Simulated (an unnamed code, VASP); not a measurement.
# Cross-check of MgO (honeycomb MgO, 1 layer) between VASP and the unnamed code

Aim: how closely do two programs agree when they are given the same cell, functional and k mesh? The structure shown is the end of the unnamed-code relaxation below.

Calculated with the unnamed code; plane waves, with VASP 6.6.1 beside it; PBE.

### 1. The structure

The cell holds 2 atoms: 1 O and 1 Mg. Its edges and angles: a = 3.300 Å, b = 3.300 Å, c = 15.000 Å, α = 90.0°, β = 90.0°, γ = 120.0°. Vacuum lies along c.

### 2. The unnamed code: relaxation, PBE

The unnamed code runs on its default PAW (the set named soft_2) files.

This run makes the geometry at which the two programs are then compared.

input.yaml reads:

```yaml
crystal:
  lattice:
    - [3.3, 0.0, 0.0]
    - [-1.65, 2.8578838325, 0.0]
    - [0.0, 0.0, 15.0]
  atoms:
    - { symbol: O, position: [0.6666666667, 0.3333333333, 0.5] }
    - { symbol: Mg, position: [0.3333333333, 0.6666666667, 0.5] }
kpoints:
  mp_grid: { grid: [12, 12, 1] }
hamiltonian:
  xc: pbe
scf:
  occupations: { method: fermi_dirac, width: 0.05 }
  convergence: { dr2_threshold: 1.0e-08 }
efield:
  axis: 3
  dipole_correction: true
  ramp_position: 0.97
  ramp_width: 0.04
relax:
  f_tol: 0.01
  cell: { fix: [c, alpha, beta] }
output:
  write_potential: true
  write_density: true
  volumetric_format: npy
```

Run with:

```bash
dft run input.yaml --threads 2 --pin off --max-ram 4096MiB --backend cpu --events-out ev --progress --plain --runs-dir out
```

Numbers of over 12 decimals in the logs are rounded to 6 here.

Output:

```text
Warning: relax.cell: scf.convergence.dr2_threshold = 1e-8 eV is looser than the 2e-10 eV advised for a relaxation that steers and ends on the stress (1e-10 eV for each atom of the cell: 2). What an SCF threshold leaves in a stress goes as its square root, and in the free energy as the threshold itself, and one threshold admits the most on a small cell: [figures from the program's tests cut] Set scf.convergence.dr2_threshold to 2e-10 eV or tighter. The threshold is an SCF's pass mark: one that does not reach it within its budget of iterations ends unconverged, or closes short of it on a stop that the run arms, and scf.convergence.dr2_threshold's page says what that costs each kind of run
Engine: dft, aarch64-unknown-linux-gnu
Pseudopotentials: kind: paw
Pseudopotential: O, paw, valence charge 6, recommended cutoff 420 eV (normal), O.paw
Pseudopotential: Mg, paw, valence charge 10, recommended cutoff 420 eV (normal), Mg.paw
Functional definition: PBE
  parameter kappa = 0.804
  parameter beta = 0.066725
  exchange = pbe_x(kappa = kappa, mu = beta*pi^2/3)
  correlation = pbe_c(beta = beta)
Crystal: 2 atoms, lattice volume = 141.465 Å³
Basis set: ecut = 420 eV, 2823 PW (Γ), exchange–correlation on 48×48×216 points (8 copies of the dense FFT grid, shifted against one another)
Bands: 12, of which v1, the nominal top of the filled ones, is band 8 counted from 1 (7 counted from 0)
Symmetry: 6 space group operations
k-points: 19 of 144 (time reversal used)
Non-local potential: O, projectors of the file, l = 0: 2, l = 1: 2, l = 2: 1
Non-local potential: Mg, projectors of the file, l = 0: 3, l = 1: 2, l = 2: 1
PAW form: soft (Blöchl's): semilocal exchange-correlation on the pseudo side does not see the compensation charge
PAW one-centre angular grid: O, 110 points (default); XC on 64 Gauss nodes
PAW one-centre angular grid: Mg, 110 points (default); XC on 64 Gauss nodes
Initial density: superposition of atomic densities (neutral atoms: chi_scale 0, normalization atom), corrected by the library's trained network
Initial wavefunctions: pseudopotential atomic-orbital guess
Functional: x = pbe(κ = 0.804, μ = 0.219515), c = pbe(β = 0.066725)
SCF iter   1: F=—  HF=-2493.226297 eV  |F-HF|=—  |Δ(HF+E_count)|=         —  Δρ=1.06e-3  dr2=2.89e-3  ethr=1.77e-3  p=0.000 e·Å  D=2.99e-5 V/Å  ΔV_dip=-0.00 eV  dr2_dipole=6.67e-10  V_vac-E_F(+/−)=3.44/3.45 eV  ⟨swp⟩=5.8  Hψ=1371  notcnv=0
efield: sawtooth ramp at fractional position 0.9700 (set: `efield.ramp_position`, or a place that a band, a saddle search or an elastic batch's reference lends), width 0.0400; the density the first Hamiltonian is built on has a dipole p = 0.000 e·Å; the dipole correction subtracts the counter field D = 2.99e-5 V/Å, which shifts the + side's vacuum level by -0.00 eV against the − side's; the planar-averaged density in the ramp window peaks in size at 1.3e-5 e/Å³
preconditioner: auto → none  [insulator: Δε(μ)=3.390 eV  Ē_g=11.830 eV  σ=0.050 eV  W_gap=1.00  n_scr=8 (ndim 8)  ℏωp=8.8 eV  f_vac=0.743  D(μ)=0.00/eV (n_scr^D=0)  ε∞_Penn≈1.6]
SCF iter   2: F=—  HF=-2493.226547 eV  |F-HF|=—  |Δ(HF+E_count)|=   2.50e-4  Δρ=7.48e-4  dr2=7.99e-4  ethr=1.80e-5  p=0.000 e·Å  D=9.23e-6 V/Å  ΔV_dip=-0.00 eV  dr2_dipole=4.08e-12  V_vac-E_F(+/−)=3.63/3.63 eV  ⟨swp⟩=2.1  Hψ=570  notcnv=0
SCF iter   3: F=—  HF=-2493.227180 eV  |F-HF|=—  |Δ(HF+E_count)|=   6.33e-4  Δρ=5.29e-4  dr2=4.09e-4  ethr=5.00e-6  p=0.000 e·Å  D=7.33e-6 V/Å  ΔV_dip=-0.00 eV  dr2_dipole=2.22e-11  V_vac-E_F(+/−)=3.69/3.69 eV  ⟨swp⟩=2.1  Hψ=381  notcnv=0
SCF iter   4: F=—  HF=-2493.227569 eV  |F-HF|=—  |Δ(HF+E_count)|=   3.89e-4  Δρ=5.55e-5  dr2=4.50e-6  ethr=2.55e-6  p=0.000 e·Å  D=3.70e-6 V/Å  ΔV_dip=-0.00 eV  dr2_dipole=5.13e-12  V_vac-E_F(+/−)=3.77/3.77 eV  ⟨swp⟩=2.4  Hψ=369  notcnv=0
SCF iter   5: F=—  HF=-2493.227630 eV  |F-HF|=—  |Δ(HF+E_count)|=   6.13e-5  Δρ=1.65e-5  dr2=4.89e-7  ethr=2.81e-8  p=0.000 e·Å  D=1.55e-6 V/Å  ΔV_dip=-0.00 eV  dr2_dipole=9.88e-13  V_vac-E_F(+/−)=3.78/3.78 eV  ⟨swp⟩=2.0  Hψ=426  notcnv=0
SCF iter   6: F=—  HF=-2493.227632 eV  |F-HF|=—  |Δ(HF+E_count)|=   2.39e-6  Δρ=4.77e-6  dr2=1.71e-8  ethr=3.06e-9  p=0.000 e·Å  D=3.08e-6 V/Å  ΔV_dip=-0.00 eV  dr2_dipole=2.32e-12  V_vac-E_F(+/−)=3.78/3.78 eV  ⟨swp⟩=2.0  Hψ=373  notcnv=0
SCF iter   7: F=-2493.227632 eV  HF=-2493.227632 eV  |F-HF|=8.20e-10  |Δ(HF+E_count)|=   1.34e-8  Δρ=1.24e-6  dr2=9.14e-10  ethr=6.25e-11  p=0.000 e·Å  D=8.33e-7 V/Å  ΔV_dip=-0.00 eV  dr2_dipole=4.70e-12  V_vac-E_F(+/−)=3.78/3.78 eV  ⟨swp⟩=7.5  Hψ=1177  notcnv=0
SCF 1 converged in 7 iterations: F = -2493.227632 eV  dr2 = 9.14e-10
  greatest PAW one-centre occupation: 1.000 electrons in one spin orbital (limit 2), on the Mg atom at site 1 (counted from 0), in its partial waves of l = 1
relax step   1: F+E_penalty+E_count = -2493.22763228 eV  Δ(F+E_penalty+E_count) = +0.000e0 eV  max|allowed force component| = 5.852e-6 eV/Å  Δτ_max = 0.0000 Å  P = +0.026 GPa  Ω = 141.465 Å³  fix = [c, alpha, beta]  reactions: c +0.000 GPa  (7 SCF iters, accepted)
Initial density: handed on by an earlier stage of this run
Initial wavefunctions: pseudopotential atomic-orbital guess (no wavefunctions were taken with the density)
iter 1 solved again at ethr=8.23e-8 eV; its pass at ethr=3.10e-3 eV (dr2=1.32e-5 eV) is discarded
SCF iter   1: F=—  HF=-2493.227599 eV  |F-HF|=—  |Δ(HF+E_count)|=         —  Δρ=3.35e-6  dr2=3.62e-9  ethr=8.23e-8  p=0.000 e·Å  D=8.33e-7 V/Å  ΔV_dip=-0.00 eV  dr2_dipole=4.66e-12  V_vac-E_F(+/−)=3.78/3.78 eV  ⟨swp⟩=3.3  Hψ=2061  notcnv=0
efield: sawtooth ramp at fractional position 0.9700 (set: `efield.ramp_position`, or a place that a band, a saddle search or an elastic batch's reference lends), width 0.0400; the density the first Hamiltonian is built on has a dipole p = 0.000 e·Å; the dipole correction subtracts the counter field D = 8.33e-7 V/Å, which shifts the + side's vacuum level by -0.00 eV against the − side's; the planar-averaged density in the ramp window peaks in size at 3.6e-6 e/Å³
eigensolver tolerance schedule: the retry pair's looser diagonalisation over-reported the residual by 3635.30 of it (diagonalisation noise at 0.11 of the residual, at the tolerance the schedule requests for it); recorded, not acted on — ethr = c·dr2/N_el stays at c = 1.0e-1
preconditioner: auto → none  [insulator: Δε(μ)=3.379 eV  Ē_g=11.866 eV  σ=0.050 eV  W_gap=1.00  n_scr=8 (ndim 8)  ℏωp=8.8 eV  f_vac=0.746  D(μ)=0.00/eV (n_scr^D=0)  ε∞_Penn≈1.6]
SCF iter   2: F=—  HF=-2493.227632 eV  |F-HF|=—  |Δ(HF+E_count)|=   3.30e-5  Δρ=1.44e-6  dr2=7.00e-10  ethr=2.26e-11  p=0.000 e·Å  D=2.56e-6 V/Å  ΔV_dip=-0.00 eV  dr2_dipole=4.85e-13  V_vac-E_F(+/−)=3.78/3.78 eV  ⟨swp⟩=11.4  Hψ=1763  notcnv=0
SCF iter   3: F=-2493.227632 eV  HF=-2493.227632 eV  |F-HF|=3.50e-10  |Δ(HF+E_count)|=  3.36e-10  Δρ=8.62e-7  dr2=2.44e-10  ethr=4.37e-12  p=0.000 e·Å  D=2.14e-6 V/Å  ΔV_dip=-0.00 eV  dr2_dipole=1.45e-16  V_vac-E_F(+/−)=3.78/3.78 eV  ⟨swp⟩=4.3  Hψ=1109  notcnv=0
SCF 2 converged in 3 iterations: F = -2493.227632 eV  dr2 = 2.44e-10
relax step   2: F+E_penalty+E_count = -2493.22763228 eV  Δ(F+E_penalty+E_count) = -5.225e-10 eV  max|allowed force component| = 1.257e-6 eV/Å  Δτ_max = 0.0000 Å  P = +0.026 GPa  Ω = 141.465 Å³  fix = [c, alpha, beta]  reactions: c +0.000 GPa  stress off target by 3.88e-2 GPa on what of the cell is left free  SCF on the basis re-selected at this cell (its energy is not comparable with the rows above)  (3 SCF iters)
basis re-selected at this cell: Δ(F+E_penalty+E_count) = -5.225e-10 eV, ΔP = -0.000 GPa vs the last step (what re-selecting the basis moved, of the pressure what is left beyond the Pulay correction that the steps carried, after the strain that the cell walked since its last selection, with what the two solves' SCF thresholds leave and, on support functions, any second-order correction that the steps lacked; it is no  [...]
WARN: The output density's exchange-correlation potential varies sharply where the density is thin. Do not read a vacuum level from v_tot or v_xc, or from such a field of the output density. On a cell that repeats whose density bears no net charge and no dipole along the vacuum's axis use v_es (v_loc + v_h of the components); under efield.dipole_correction with no amplitude use v_es + v_field, which holds any externa [...]
SCF converged after 3 iterations
Free energy (F): -2493.227632 eV
Harris-Foulkes:  -2493.227632 eV  (|F-HF|=3.50e-10)
Internal energy: -2493.227632 eV  (E = F + TS)
E sigma→0 (E₀):  -2493.227632 eV
Fermi energy:    -2.030813 eV
Dipole field:    D = 0.000002 V/Å  (p = 0.000002 e·Å, saw-weighted, corrected)
Work function:   Φ+ = 3.7829 eV   Φ− = 3.7829 eV
Levels:          The Fermi level and band energies are counted from a zero that moves with the ramp; work functions are not
--- Per-component energies (eV) ---
  E_band       = -472.913628
  E_kinetic    = 252.336095
  E_local      = -6828.694692  (includes V_loc(G=0)·N_el)
  E_nonlocal   = 143.170791
  E_hartree    = 3077.477252
  E_xc         = -103.625557
  E_vxc        = -132.563609  (∫ρ·V_xc dr)
  E_paw        = -449.808401  (= ΣΔE_a)
  E_vpaw       = -62.118421  (= ΣTr[D̂ρ^β])
  E_aug_tail   = 0.002461  (compensation charges beyond the density's cutoff)
  E_efield     = 0.000000  (sawtooth field / dipole correction)
  E_vefield    = -0.000005  (∫n·V_field dr)
  E_ewald      = 1415.914418
  E_smearing   = -0.000000  (= −TS)
  E_closure    = -0.000000  (closes the sum)
  Σ components = -2493.227632   (vs F -2493.227632, Δ=0.00e0)
--- Forces (eV/Å), atoms counted from 1 ---
  atom   1  O      0.00000000     0.00000000     0.00000125
  atom   2  Mg     0.00000000    -0.00000000    -0.00000126
  max |Σ_I F_I| component: 4.94e-9 eV/Å
--- Stress (GPa, compression-positive) ---
        0.038765       0.000000       0.000000
        0.000000       0.038765      -0.000000
        0.000000      -0.000000       0.000029
  P = ⅓ Tr σ = 0.0259 GPa (0.259 kbar)
--- Band table (eV; the first three rows and the last of 19) ---
  k-point 0: bands = [... 4 lower, -19.1207, -4.7309, -4.1092, -4.1092, -0.4064, 1.2814, 1.8245, 3.4455]
  k-point 1: bands = [... 4 lower, -19.0926, -4.6808, -4.2993, -4.1248, -0.1939, 1.3795, 1.9634, 3.5410]
  k-point 2: bands = [... 4 lower, -19.0150, -4.7477, -4.5401, -4.1671, 0.3511, 1.6683, 2.3721, 3.8272]
  k-point 18: bands = [... 4 lower, -18.6298, -5.4451, -5.3703, -3.7854, 4.8714, 5.2137, 5.3703, 5.6660]
--- Relaxed structure (1 steps of the walk, 1 accepted, 1 SCFs on fresh bases) ---
  F+E_penalty+E_count = -2493.22763228 eV   max|allowed force component| = 1.257e-6 eV/Å   (the final SCF, on the basis selected at the relaxed cell)
  cell:  # Å, volume = 141.4652 Å³
    - [3.300000, 0.0, 0.0]
    - [-1.650000, 2.857884, 0.0]
    - [0.0, 0.0, 15.0]
  atoms:
    - { symbol: O, position: [0.666667, 0.333333, 0.5] }
    - { symbol: Mg, position: [0.333333, 0.666667, 0.5] }
```

Elapsed: 2.7 s, on 2 threads of Arm Neoverse V2, shared host; peak memory 0.36 GiB.

### 3. VASP: single point, PBE

The same cell, functional, mesh and smearing now go to VASP, with its own data sets.

Lines of VASP's logs that name or quote its potential files are left out.

INCAR reads:

```
SYSTEM = MgO
PREC = Accurate
ENCUT = 600
EDIFF = 1E-06
NELM = 120
ISMEAR = -1
SIGMA = 0.05
LREAL = .FALSE.
ALGO = Normal
GGA = PE
NBANDS = 10
LORBIT = 11
LWAVE = .FALSE.
LCHARG = .FALSE.
ISIF = 2
LDIPOL = .TRUE.
IDIPOL = 3
DIPOL = 0.5 0.5 0.5
LVHAR = .TRUE.
LASPH = .TRUE.
GGA_COMPAT = .FALSE.
EFERMI = MIDGAP
NELMDL = -8
```

POSCAR reads:

```
MgO
1.0
    3.3000000000      0.0000000000      0.0000000000
   -1.6500000000      2.8578838325      0.0000000000
    0.0000000000      0.0000000000     15.0000000000
O Mg
1 1
Direct
    0.6666666667      0.3333333333      0.5000000000
    0.3333333333      0.6666666667      0.5000000000
```

KPOINTS reads:

```
Automatic mesh
0
Gamma
12 12 1
0 0 0
```

The projector-augmented-wave data sets are O and Mg (PBE family, release 64).

Run with:

```bash
mpirun -np 1 vasp_std
```

Output:

```text
[banner, memory and clock lines left out]
running    1 mpi-ranks, on    1 nodes
 distrk:  each k-point on    1 cores,    1 groups
 distr:  one band on    1 cores,    1 groups

 POSCAR found type information on POSCAR O Mg
 POSCAR found :  2 types and       2 ions
 LDA part: xc-table for (Slater+PW92), standard interpolation
 POSCAR, INCAR and KPOINTS ok, starting setup
 FFT: planning ... GRIDC
 FFT: planning ... GRID_SOFT
 FFT: planning ... GRID
 WAVECAR not read
 entering main loop
       N       E                     dE             d eps       ncg     rms          rms(c)
DAV:   1     0.640720229944E+02    0.64072E+02   -0.28819E+03   380   0.596E+02
DAV:   2    -0.515149372601E+01   -0.69224E+02   -0.62299E+02   590   0.120E+02
DAV:   3    -0.142253910755E+02   -0.90739E+01   -0.90641E+01   440   0.606E+01
DAV:   4    -0.143365547396E+02   -0.11116E+00   -0.11116E+00   442   0.791E+00
DAV:   5    -0.143371912416E+02   -0.63650E-03   -0.63650E-03   474   0.607E-01
DAV:   6    -0.143371948387E+02   -0.35971E-05   -0.35971E-05   472   0.411E-02
DAV:   7    -0.143371948660E+02   -0.27303E-07   -0.27297E-07   490   0.321E-03
DAV:   8    -0.143371948663E+02   -0.24977E-09   -0.28986E-09   300   0.310E-04    0.952E+00
DAV:   9    -0.112009331417E+02    0.31363E+01   -0.20404E+01   402   0.242E+01    0.350E+00
DAV:  10    -0.110960544794E+02    0.10488E+00   -0.21050E-01   436   0.351E+00    0.192E+00
DAV:  11    -0.109904972825E+02    0.10556E+00   -0.13952E-01   516   0.342E+00    0.298E-01
DAV:  12    -0.109892213319E+02    0.12760E-02   -0.35385E-03   464   0.380E-01    0.183E-01
DAV:  13    -0.109821938891E+02    0.70274E-02   -0.57064E-03   444   0.478E-01    0.795E-02
DAV:  14    -0.109823380344E+02   -0.14415E-03   -0.26716E-03   384   0.207E-01    0.423E-02
DAV:  15    -0.109819801228E+02    0.35791E-03   -0.80370E-04   422   0.137E-01    0.315E-02
DAV:  16    -0.109835919763E+02   -0.16119E-02   -0.90220E-04   420   0.116E-01    0.186E-02
DAV:  17    -0.109840537465E+02   -0.46177E-03   -0.14344E-04   426   0.510E-02    0.830E-03
DAV:  18    -0.109844965576E+02   -0.44281E-03   -0.13361E-04   396   0.415E-02    0.601E-03
DAV:  19    -0.109845177719E+02   -0.21214E-04   -0.38800E-06   446   0.131E-02    0.255E-03
DAV:  20    -0.109845514578E+02   -0.33686E-04   -0.37472E-06   410   0.659E-03    0.357E-04
DAV:  21    -0.109845525962E+02   -0.11384E-05   -0.47362E-08   456   0.803E-04    0.213E-04
DAV:  22    -0.109845535457E+02   -0.94956E-06   -0.82213E-08   412   0.908E-04
   1 F= -.10984554E+02 E0= -.10984554E+02  d E =-.846975E-15
```

Hardware: 1 MPI rank of Intel Xeon Platinum 8488C (Sapphire Rapids), shared host.

Parts of OUTCAR (step 3):

```text
ion  position               nearest neighbor table
   1  0.667  0.333  0.500-   2 1.91   2 1.91   2 1.91
   2  0.333  0.667  0.500-   1 1.91   1 1.91   1 1.91

  LATTYP: Found a hexagonal cell.
 ALAT       =     3.3000000000
 C/A-ratio  =     4.5454545455

 Subroutine GETGRP returns: Found 12 space group operations
 (whereof 12 operations were pure point group operations)

The static configuration has the point symmetry D_3h.

 Found     19 irreducible k-points:

   k-points           NKPTS =     19   k-points in BZ     NKDIM =     19   number of bands    NBANDS=     10

   dimension x,y,z NGX =    28 NGY =   28 NGZ =  120
   dimension x,y,z NGXF=    56 NGYF=   56 NGZF=  240

   ENCUT  =  600.0 eV  44.10 Ry    6.64 a.u.   6.59  6.59 29.96*2*pi/ulx,y,z

   NELECT =       8.0000    total number of electrons

 k-points in reciprocal lattice and weights: Automatic mesh
   0.00000000  0.00000000  0.00000000       0.007
   0.08333333  0.00000000  0.00000000       0.042
   0.16666667 -0.00000000  0.00000000       0.042
   0.25000000  0.00000000  0.00000000       0.042
   0.33333333  0.00000000  0.00000000       0.042
   0.41666667 -0.00000000  0.00000000       0.042
   0.50000000  0.00000000  0.00000000       0.021
   0.08333333  0.08333333  0.00000000       0.042
   0.16666667  0.08333333  0.00000000       0.083
[...]
0.33333333  0.25000000  0.00000000       0.083
   0.33333333  0.33333333  0.00000000       0.014

 dipolmoment           0.000000      0.000000     -0.000000 electrons x Angstroem

 average (electrostatic) potential at core
       1 -76.5097       2 -42.3619

 E-fermi :  -2.7555

 k-point     1 :       0.0000    0.0000    0.0000
  band No.  band energies     occupation
      1     -19.7836      2.00000
      2      -5.3927      2.00000
      3      -4.7724      2.00000
      4      -4.7724      2.00000
      5      -1.0699      0.00000
      6       0.6305      0.00000
      7       1.1838      0.00000
      8       2.8061      0.00000
      9       2.8422      0.00000
    ...

 k-point     2 :       0.0833    0.0000    0.0000
  band No.  band energies     occupation
      1     -19.7575      2.00000
      2      -5.3423      2.00000
      3      -4.9633      2.00000
      4      -4.7884      2.00000
      5      -0.8566      0.00000
      6       0.7282      0.00000
      7       1.3228      0.00000
      8       2.9015      0.00000
      9       2.9955      0.00000
    ...

 k-point     3 :       0.1667   -0.0000    0.0000
  band No.  band energies     occupation
      1     -19.6853      2.00000
      2      -5.4131      2.00000
      3      -5.2006      2.00000
      4      -4.8314      2.00000
      5      -0.3100      0.00000
      6       1.0158      0.00000
      7       1.7316      0.00000
      8       3.1873      0.00000
      9       3.4377      0.00000
    ...

  Total       -0.0286337     -0.0286337     -0.0417651      0.0000000      0.0000000      0.0000000
  in kB       -0.3242937     -0.3242937     -0.4730140      0.0000000      0.0000000      0.0000000
  external PRESSURE =      -0.3738671 kB  Pullay stress =       0.0000000 kB

  energy-cutoff  :      600.00
  volume of cell :      141.47
      direct lattice vectors                 reciprocal lattice vectors
     3.300000000  0.000000000  0.000000000     0.303030303  0.174954627  0.000000000
    -1.650000000  2.857883833  0.000000000     0.000000000  0.349909254  0.000000000
     0.000000000  0.000000000 15.000000000     0.000000000  0.000000000  0.066666667

 POSITION                                       TOTAL-FORCE (eV/Angst)
 -----------------------------------------------------------------------------------
      1.65000      0.95263      7.50000         0.000000      0.000000      0.000000
     -0.00000      1.90526      7.50000        -0.000000      0.000000      0.000000
 -----------------------------------------------------------------------------------
    total drift:                               -0.000000      0.000000      0.000000

  FREE ENERGIE OF THE ION-ELECTRON SYSTEM (eV)
  ---------------------------------------------------
  free  energy   TOTEN  =       -10.9845535457 eV

  energy  without entropy=      -10.9845535457  energy(sigma->0) =      -10.98455355

 vacuum level on the upper side and lower side of the slab         1.099         1.099

 total charge
# of ion       s       p       d       tot
------------------------------------------
    1        1.543   3.522   0.000   5.065
    2        0.173   0.187   0.076   0.436
--------------------------------------------------
tot          1.716   3.709   0.076   5.501

[... 3 further parts left out ...]
```

### 4. Differences

Known differences besides the potentials themselves: the data sets hold 16 valence electrons in the unnamed code (on its default PAW (the set named soft_2) files) and 8 in VASP; the cutoff is 420 eV in the unnamed code and 600 eV in VASP; the unnamed code's pressure holds a Pulay correction, VASP's none. Total energies have different zeros and are not compared.

Compared:

| quantity | unnamed code | VASP | difference |
| --- | --- | --- | --- |
| pressure (GPa) | 0.03 | -0.04 | +0.06 |
| gap on the k mesh (eV) | 3.379 | 3.371 | +0.008 |

A gap on the mesh is an upper bound, since the band edges may lie between its points. Where the cell holds vacuum, a pressure given here is an average over it and none of the material.

### 5. Summary of results

* difference in gap on the k mesh (single point, PBE): 0.0078 eV

The difference in gap on the k mesh is 0.0078 eV (single point, PBE), within the 0.08 eV picked in this series as the mark of a large difference. The data sets hold unlike numbers of valence electrons (16 in the unnamed code and 8 in VASP), so part of the differences may come from the potentials. Such differences can come from data sets, numerical settings and the points named under the comparisons, not from the functional's error against experiment.

[Lines on the potential files, build, host, timing and source positions are cut from VASP's logs without a mark.]

[Logs are printed without paths, hosts, clocks, repeated set-up lines and the standing remarks that a program may print on its own settings, such as how far it seeks lower states.]

[Hosts, paths, dates, database ids (printed as entryN), source tags and the programs' standing remarks are cut or masked in the printed files.]

[VASP runs that did not converge can be left out without a line of their own.]
